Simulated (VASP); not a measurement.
Method: PBE GGA, VASP's PBE PAW potentials (set 64) (plane waves; VASP).

The input files of a VASP run:

File KPOINTS:
```
k-points along high-symmetry lines
10
Line-mode
Reciprocal
  0.000000   0.000000   0.000000 ! GAMMA
  0.000000   0.500000   0.000000 ! M

  0.000000   0.500000   0.000000 ! M
 -0.333333   0.666667   0.000000 ! K

 -0.333333   0.666667   0.000000 ! K
  0.000000   0.000000   0.000000 ! GAMMA

  0.000000   0.000000   0.000000 ! GAMMA
  0.000000   0.000000   0.500000 ! A

  0.000000   0.000000   0.500000 ! A
  0.000000   0.500000   0.500000 ! L

  0.000000   0.500000   0.500000 ! L
 -0.333333   0.666667   0.500000 ! H

 -0.333333   0.666667   0.500000 ! H
  0.000000   0.000000   0.500000 ! A

  0.000000   0.500000   0.500000 ! L
  0.000000   0.500000   0.000000 ! M

 -0.333333   0.666667   0.500000 ! H
 -0.333333   0.666667   0.000000 ! K
```

### POSCAR
```
Hf
1
    1.6004587101    -2.7720757628    -0.0000000000
    1.6004587101     2.7720757628    -0.0000000000
    0.0000000000     0.0000000000     5.0587135128
Hf
2
Direct
  0.3333330000   0.6666670000   0.2500000000
  0.6666670000   0.3333330000   0.7500000000
```

**INCAR**
```
! general
SYSTEM   =  Hf
PREC     =  Accurate
ENCUT    =  400
LREAL    =  .False.
LASPH    =  .True.
ICHARG   =  11

! electronic loop
EDIFF    =  1E-7
NELM     =  100
ALGO     =  Normal
LMAXMIX  =  6

! smearing
ISMEAR   =  0
SIGMA    =  0.05

! functional
GGA      =  PE

! output
LWAVE    =  .False.
LCHARG   =  .False.
LORBIT   =  11
```

POTCAR, in this order: Hf_pv (PBE.64 set). Program: vasp_std. Read from the step before: CHGCAR.

Output

### OSZICAR
```
       N       E                     dE             d eps       ncg     rms          rms(c)
DAV:   1     0.423345374315E+02    0.42335E+02   -0.10521E+04  2640   0.112E+03
DAV:   2    -0.179088898280E+02   -0.60243E+02   -0.58880E+02  3150   0.241E+02
DAV:   3    -0.198479799962E+02   -0.19391E+01   -0.18515E+01  3426   0.293E+01
DAV:   4    -0.198679611391E+02   -0.19981E-01   -0.19894E-01  2986   0.377E+00
DAV:   5    -0.198683415304E+02   -0.38039E-03   -0.37919E-03  3522   0.397E-01
DAV:   6    -0.198683492137E+02   -0.76833E-05   -0.76824E-05  3168   0.517E-02
DAV:   7    -0.198683495172E+02   -0.30352E-06   -0.30370E-06  3344   0.742E-03
DAV:   8    -0.198683495301E+02   -0.12901E-07   -0.12942E-07  2726   0.140E-03
   1 F= -.19868350E+02 E0= -.19866879E+02  d E =-.294154E-02
```

OUTCAR:
```
 val. band max:        4.9972938470   @ k =  -0.3333   0.6667   0.2222

 cond. band min:       5.0470185504   @ k =   0.0000   0.0000   0.2222



 k-point     1 :       0.0000    0.0000    0.0000
  band No.  band energies     occupation
      1     -26.1839      2.00000
      2     -25.4455      2.00000
      3     -25.4455      2.00000
      4     -25.3243      2.00000
      5     -25.3182      2.00000
      6     -25.3182      2.00000
      7      -2.4735      2.00000
      8       1.2011      2.00000
      9       5.5360      0.00000
     10       6.0749      0.00000
     11       6.0749      0.00000
     12       6.3625      0.00000
     13       6.8955      0.00000
     14       6.8955      0.00000

 k-point     2 :       0.0000    0.0556    0.0000
  band No.  band energies     occupation
      1     -26.1759      2.00000
      2     -25.4624      2.00000
      3     -25.4512      2.00000
      4     -25.3362      2.00000
      5     -25.3280      2.00000
      6     -25.3205      2.00000
      7      -2.3801      2.00000
      8       1.2938      2.00000
      9       5.4101      0.00000
     10       5.7928      0.00000
     11       6.1626      0.00000
     12       6.5854      0.00000
     13       6.7931      0.00000
     14       6.9787      0.00000

 k-point     3 :       0.0000    0.1111    0.0000
  band No.  band energies     occupation
      1     -26.1526      2.00000
      2     -25.5112      2.00000
      3     -25.4675      2.00000
      4     -25.3872      2.00000
      5     -25.3390      2.00000
      6     -25.3272      2.00000
      7      -2.1058      2.00000
      8       1.5595      2.00000
      9       5.0694      0.16428
     10       5.3477      0.00000
     11       6.4234      0.00000
     12       6.4959      0.00000
     13       6.9246      0.00000
     14       7.1050      0.00000

 k-point     4 :       0.0000    0.1667    0.0000
  band No.  band energies     occupation
      1     -26.1152      2.00000
...
```

The density is held fixed in this step, so its total energy and stress have no physical meaning. Unless said otherwise, spin-orbit coupling is left out, though it shifts the bands of the heavy elements here.

Hf is a metal: the "val. band max" and "cond. band min" lines give only the sampled levels next to the Fermi level, not the edges of a gap. That Fermi level and the occupations come from the k-points of the path, not from a uniform mesh.

The crystal is Hf in the hcp structure. It was relaxed first.
